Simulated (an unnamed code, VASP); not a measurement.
Li2ICl in VASP and in the unnamed code

```
Cl Li I
1.0
     4.11073    0.00000    0.00000
     0.00000    4.11073    0.00000
     0.00000    0.00000    5.49358
Cl Li I
1 2 1
Direct
  0.00000 0.00000 0.00000
  0.00000 0.00000 0.50000
  0.50000 0.50000 0.00000
  0.50000 0.50000 0.50000
```

Change from the starting cell: epitaxial_xy strain +2.3%.

Alike in both runs: task single point; functional PBE; k mesh 6 × 6 × 6; occupations fermi-dirac, width 0.02 eV; no spin polarisation.

|  | VASP | unnamed code |
| --- | --- | --- |
| version | VASP 6.6.1 | unnamed code |
| potentials or method | VASP PAW PBE potentials, release 64 (Cl, Li_sv, I) | plane waves, PAW |
| plane-wave cutoff (eV) | 520 | 420 |
| valence electrons in the cell | 20 | 30 |

VASP gave:

* gap on the k mesh at the Fermi level (eV): 4.67

Which values does the unnamed code return?

gap on the k mesh at the Fermi level (eV): 4.66.

The two sets of potentials don't hold the same shells in valence.

Caveats: spin-orbit coupling is left out, which moves the levels of the heavy elements. A k mesh can miss the band edges.

How long it took:

- unnamed code: 3.5 s of wall time on 4 threads (processor not recorded), started by `dft run input.yaml --threads 4 --pin off --max-ram 3686MiB --backend cpu --events-out ev --progress --plain --runs-dir out`.

Each time is that of a single run on a shared host, so it is rough. A run may also have computed things that aren't shown. The unnamed code was a development build.
